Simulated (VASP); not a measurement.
Level of theory: PBE GGA, VASP's PBE PAW potentials (set 64) (plane waves; VASP).

The input files of a VASP run:

INCAR:
```
# general
SYSTEM  = Mg2Si
PREC    = Accurate
ENCUT   = 500   # plane-wave cut-off (eV)
LREAL   = .FALSE.   # projection in real space or not
LASPH   = .TRUE.   # aspherical one-centre terms

# electronic loop
EDIFF   = 1E-6
NELM    = 100   # most electronic steps
ALGO    = Normal   # blocked Davidson

# smearing
ISMEAR  = 1
SIGMA   = 0.1   # width (eV)

# functional
GGA     = PE   # PBE

# ions
IBRION  = 2   # conjugate gradients
NSW     = 40
ISIF    = 3   # ions, shape and volume
EDIFFG  = -0.02
PSTRESS = 450   # kbar

# output
LWAVE   = .FALSE.
LCHARG  = .FALSE.
```

### POSCAR
```
Mg2Si
1
    0.0000000000     2.8757997098     2.8757997098
    2.8757997098     0.0000000000     2.8757997098
    2.8757997098     2.8757997098     0.0000000000
Mg Si
2 1
Direct
  0.2500000000   0.2500000000   0.2500000000
  0.7500000000   0.7500000000   0.7500000000
  0.0000000000   0.0000000000   0.0000000000
```

### KPOINTS
```
Automatic mesh
0
Gamma
9 9 9
0 0 0
```

POTCAR, in this order: Mg Si (PBE.64 set). Program: vasp_std.

Output

**OSZICAR**
```
       N       E                     dE             d eps       ncg     rms          rms(c)
DAV:   1     0.738749215756E+01    0.73875E+01   -0.28452E+03   560   0.712E+02
DAV:   2    -0.809881738636E+01   -0.15486E+02   -0.14556E+02   800   0.719E+01
DAV:   3    -0.832288579587E+01   -0.22407E+00   -0.22396E+00   752   0.102E+01
DAV:   4    -0.832367746387E+01   -0.79167E-03   -0.79167E-03   856   0.686E-01
DAV:   5    -0.832367843290E+01   -0.96904E-06   -0.96990E-06   784   0.208E-02    0.428E+00
DAV:   6    -0.779198669050E+01    0.53169E+00   -0.10551E+00   592   0.473E+00    0.268E+00
DAV:   7    -0.769459161906E+01    0.97395E-01   -0.47157E-01   736   0.327E+00    0.118E+00
DAV:   8    -0.769329275425E+01    0.12989E-02   -0.12296E-02   656   0.768E-01    0.191E-01
DAV:   9    -0.769318378337E+01    0.10897E-03   -0.35903E-04   816   0.115E-01    0.145E-01
DAV:  10    -0.769320611422E+01   -0.22331E-04   -0.25081E-04   728   0.887E-02    0.120E-01
DAV:  11    -0.769319536150E+01    0.10753E-04   -0.28873E-05   680   0.279E-02    0.263E-02
DAV:  12    -0.769319524294E+01    0.11857E-06   -0.12806E-06   568   0.731E-03
   1 F= 0.56668471E+01 E0= 0.56668596E+01  d E =0.566685E+01
       N       E                     dE             d eps       ncg     rms          rms(c)
DAV:   1    -0.493344347334E+01    0.27598E+01   -0.75676E+00   576   0.182E+01    0.286E+00
DAV:   2    -0.469602234620E+01    0.23742E+00   -0.50944E-01   632   0.418E+00    0.148E+00
DAV:   3    -0.463960811817E+01    0.56414E-01   -0.16318E-01   680   0.205E+00    0.313E-01
DAV:   4    -0.463736306886E+01    0.22450E-02   -0.24070E-03   744   0.428E-01    0.303E-01
DAV:   5    -0.463648803681E+01    0.87503E-03   -0.36247E-04   704   0.181E-01    0.351E-02
DAV:   6    -0.463646232431E+01    0.25712E-04   -0.78626E-05   672   0.453E-02    0.188E-02
DAV:   7    -0.463645481869E+01    0.75056E-05   -0.16606E-06   640   0.116E-02    0.551E-03
DAV:   8    -0.463645575658E+01   -0.93789E-06   -0.11897E-07   352   0.266E-03
   2 F= 0.60540070E+01 E0= 0.60539564E+01  d E =0.387160E+00
       N       E                     dE             d eps       ncg     rms          rms(c)
DAV:   1    -0.698233452139E+01   -0.23459E+01   -0.28362E+00   608   0.104E+01    0.171E+00
DAV:   2    -0.688373575260E+01    0.98599E-01   -0.21310E-01   608   0.256E+00    0.914E-01
DAV:   3    -0.685981930157E+01    0.23916E-01   -0.82409E-02   664   0.139E+00    0.160E-01
DAV:   4    -0.685898959029E+01    0.82971E-03   -0.10908E-03   688   0.294E-01    0.137E-01
DAV:   5    -0.685854199596E+01    0.44759E-03   -0.12232E-04   776   0.111E-01    0.200E-02
DAV:   6    -0.685854135506E+01    0.64090E-06   -0.90845E-07   744   0.797E-03
   3 F= 0.54801780E+01 E0= 0.54802616E+01  d E =-.186669E+00
       N       E                     dE             d eps       ncg     rms          rms(c)
DAV:   1    -0.682202316711E+01    0.36519E-01   -0.13418E-03   592   0.230E-01    0.355E-02
DAV:   2    -0.682198118198E+01    0.41985E-04   -0.99787E-05   616   0.554E-02    0.185E-02
DAV:   3    -0.682197393294E+01    0.72490E-05   -0.34223E-05   648   0.284E-02    0.394E-03
DAV:   4    -0.682197439550E+01   -0.46255E-06   -0.45769E-07   320   0.615E-03
   4 F= 0.54798674E+01 E0= 0.54799614E+01  d E =-.186980E+00
```

File OUTCAR:
```
------------------------ aborting loop because EDIFF is reached ----------------------------------------
  FORCE on cell =-STRESS in cart. coord.  units (eV):
  Direction    XX          YY          ZZ          XY          YZ          ZX
  --------------------------------------------------------------------------------------
  Total       12.2837140     12.2837140     12.2837140      0.0000000      0.0000000     -0.0000000
  in kB      449.3368883    449.3368883    449.3368883      0.0000000      0.0000000     -0.0000000
  external PRESSURE =      -0.6631117 kB  Pullay stress =     450.0000000 kB
  volume of cell :       43.80
      direct lattice vectors                 reciprocal lattice vectors
     0.000000000  2.797774688  2.797774688    -0.178713462  0.178713462  0.178713462
     2.797774688  0.000000000  2.797774688     0.178713462 -0.178713462  0.178713462
     2.797774688  2.797774688 -0.000000000     0.178713462  0.178713462 -0.178713462
  FREE ENERGIE OF THE ION-ELECTRON SYSTEM (eV)
  ---------------------------------------------------
  free  energy   TOTEN  =        -6.8219743955 eV

  energy  without entropy=       -6.8216923358  energy(sigma->0) =       -6.82188038
  enthalpy is  TOTEN    =         5.4798673841 eV   P V=       12.3018417796

 reached required accuracy - stopping structural energy minimisation
```
(Selected blocks of OUTCAR.)

CONTCAR:
```
Mg2Si
   1.00000000000000
     0.0000000000000000    2.7977746876962768    2.7977746876962772
     2.7977746876962772    0.0000000000000000    2.7977746876962772
     2.7977746876962772    2.7977746876962768   -0.0000000000000000
  Mg              Si
     2     1
Direct
     0.2500000000000000    0.2500000000000000    0.2500000000000000
     0.7500000000000000    0.7500000000000000    0.7500000000000000
     1.0000000000000000    1.0000000000000000    1.0000000000000000
```

Energy and stress use the plane-wave basis of the starting cell.

The compound is Mg2Si in the antifluorite structure. This run relaxes it under an external pressure of 45 GPa. Symmetry was kept, so distortions that lower it aren't found.
